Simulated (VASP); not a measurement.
These are vdW-DF-cx, VASP's PBE PAW potentials (set 64) (plane waves; VASP 6.6.1) values and carry that method's errors.

Input for VASP

INCAR:
```
ALGO  =  Normal   ! blocked Davidson
EDIFF  =  1E-7   ! SCF stop (eV)
LREAL  =  .FALSE.   ! projection in real space or not
ENCUT  =  520
LORBIT  =  11   ! lm-projected
LMAXMIX  =  4
NELM  =  100
NEDOS  =  601   ! DOS grid
AGGAC  =  0.0
PREC  =  Accurate
LCHARG  =  .TRUE.
LUSE_VDW  =  .TRUE.
LASPH  =  .TRUE.   ! aspherical one-centre terms
ISIF  =  2
SYSTEM  =  Cu
LWAVE  =  .FALSE.
GGA  =  CX
ISMEAR  =  -5   ! tetrahedra, Bloechl
```

File POSCAR:
```
Cu
1
    0.0000000000     1.7906880397     1.7906880397
    1.7906880397     0.0000000000     1.7906880397
    1.7906880397     1.7906880397     0.0000000000
Cu
1
Direct
  0.0000000000   0.0000000000   0.0000000000
```

### KPOINTS
```
Automatic mesh
0
Gamma
19 19 19
0 0 0
```

POTCAR, in this order: Cu (PBE.64 set). Program: vasp_std.

What will the output report for the number of irreducible k-points (NKPTS), largest plane-wave count, number of space-group operations, FFT grid (NGX, NGY, NGZ)?

| Quantity | Value |
|---|---|
| number of irreducible k-points (NKPTS) | 220 |
| largest plane-wave count | 331 |
| number of space-group operations | 48 |
| FFT grid (NGX, NGY, NGZ) | 20 × 20 × 20 |

The compound is Cu in the fcc structure. It was relaxed first.
